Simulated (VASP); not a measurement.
O vacancy at a threefold-coordinated oxygen site in a 96-atom supercell of HfO₂ (space group P2_1/c). The numbers are results of HSE06 screened hybrid, VASP's PBE PAW potentials (set 64) (plane waves; VASP), not measurements. Numerical set-up: PREC = Normal, LREAL = Auto, EDIFF = 1E-5, 400 eV cut-off, 1×1×1 Γ-centred mesh, Gaussian smearing of 0.050 eV, potentials Hf O.

The supercell is sampled at Γ alone, which is coarse: total energies, pressure and levels can be off, energies of defects by several tenths of an eV. Unless said otherwise, spin-orbit coupling is left out, though it shifts the bands of the heavy elements here.

The cell is small, and no image-charge or alignment corrections are applied, so charged states are rough. Cells without a magnetic element ran without spin where the electron count is even or the host is a metal, so triplet states are missed. The geometries are those relaxed with PBE.

```
charge q  E(defect, q) − E(host) (eV)
--------  ---------------------------
+2                              1.465
+1                              7.484
0                              13.763
-1                             21.299
```

In the host supercell the valence-band maximum lies at 2.192 eV and the gap is 5.50 eV.

Problem. With the elements' solids or diatomic molecules as reservoirs (μ(O) = -7.001 eV), what is the formation energy of the neutral defect?

Solution. E_f = 13.763 + (-7.001) = 6.76 eV.

Problem. Where do the levels between neighbouring charge states lie, counted from the valence-band maximum?

Solution. With ε(q/q−1) = E(q−1) − E(q) − E_VBM: ε(+2/+1) = 3.83 eV, inside the gap; ε(+1/0) = 4.09 eV, inside the gap; ε(0/-1) = 5.34 eV, nominally inside the gap but too near its upper edge to call without charge corrections. Further states are not part of this set, so this doesn't settle which are stable.

Runs of the series that failed, ran out of time, didn't relax or are held back are left out.

The cell's shape comes from a PBE relaxation. Charges +1 and -1 ran spin-polarised with one unpaired electron; charges +2 and 0 ran without spin.
